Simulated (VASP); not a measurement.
Consider the following.

```xyz
4
Lattice="3.5157 0.0000 0.0000 0.0000 3.5157 0.0000 0.0000 0.0000 4.8538" Properties=species:S:1:pos:R:3 pbc="T T T"
Fe     1.7578     1.7578     0.0000
Fe     0.0000     0.0000     0.0000
S      1.7578     0.0000     1.1996
S      0.0000     1.7578     3.6541
```

These are LDA (Ceperley-Alder, Perdew-Zunger), VASP's LDA PAW potentials (set 64) (plane waves; VASP 6.6.1) values and carry that method's errors. Run with 530 eV cut-off, 8×8×6 Γ-centred mesh, first-order Methfessel-Paxton smearing of 0.10 eV, potentials Fe S.

Finite-difference elastic constants of metals are sensitive to mesh and smearing; shear constants can be off by tens of GPa.

### Question
Give the elastic stiffness tensor with the ions relaxed (GPa, in the frame of the cell).

### Answer

```csv
,xx,yy,zz,yz,xz,xy
xx,169,121,23.8,0.0,0.0,0.0
yy,121,169,23.8,0.0,0.0,0.0
zz,23.8,23.8,38.5,0.0,0.0,0.0
yz,0.0,0.0,0.0,8.7,0.0,0.0
xz,0.0,0.0,0.0,0.0,8.7,0.0
xy,0.0,0.0,0.0,0.0,0.0,126
```

### Question
What does the run give for the Hill bulk modulus, Hill shear modulus, Young's modulus, Poisson's ratio?

### Answer

The Hill bulk modulus comes out as 58.1 GPa and the Hill shear modulus is 28.9 GPa. The Young's modulus comes out as 74.4 GPa and the Poisson's ratio is 0.287.

The structure comes from a computed database's FeS entry (P4/nmm); how it stands against other phases isn't given here. It was relaxed first, which changed the volume by -12 %. The run is not spin-polarised, so no magnetic state was tried.
